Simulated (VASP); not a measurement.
Here is the system:

```
CELL_PARAMETERS angstrom
      4.55914     0.00000     0.00000
      0.00000     4.55914     0.00000
      0.00000     0.00000     4.55914
ATOMIC_POSITIONS crystal
  Mn 0.36354 0.13646 0.86354
  Mn 0.13646 0.86354 0.36354
  Mn 0.86354 0.36354 0.13646
  Mn 0.63646 0.63646 0.63646
  Si 0.65422 0.84578 0.15422
  Si 0.84578 0.15422 0.65422
  Si 0.15422 0.65422 0.84578
  Si 0.34578 0.34578 0.34578
```

These are PBE GGA, VASP's PBE PAW potentials (set 64) (plane waves; VASP) values and carry that method's errors. Settings: 300 eV cut-off, 5×5×5 Γ-centred mesh, Fermi-Dirac smearing of 0.10 eV, potentials Mn_pv Si.

At this cut-off the stress carries a Pulay error, which pulls relaxed volumes low. The run has a spin-polarised start. Other spin orders were not tried in this run.

Problem. Which forces act on the atoms, in eV/Å?

Solution. 
```csv
atom,Fx,Fy,Fz
Mn1,0.036,-0.036,0.036
Mn2,-0.036,0.036,0.036
Mn3,0.036,0.036,-0.036
Mn4,-0.036,-0.036,-0.036
Si5,0.061,-0.061,0.061
Si6,-0.061,0.061,0.061
Si7,0.061,0.061,-0.061
Si8,-0.061,-0.061,-0.061
```

Problem. Give the stress tensor in GPa (positive for a compressed cell).

Solution. 
```
-6.11   0.00   0.00
 0.00  -6.11   0.00
 0.00   0.00  -6.11
```
The pressure is its mean diagonal, -6.11 GPa.

The structure comes from a computed database's MnSi entry, with its cell rescaled, so the stress is not that of the entry's own cell; how it stands against other phases isn't given here. The cell was not relaxed at this level.
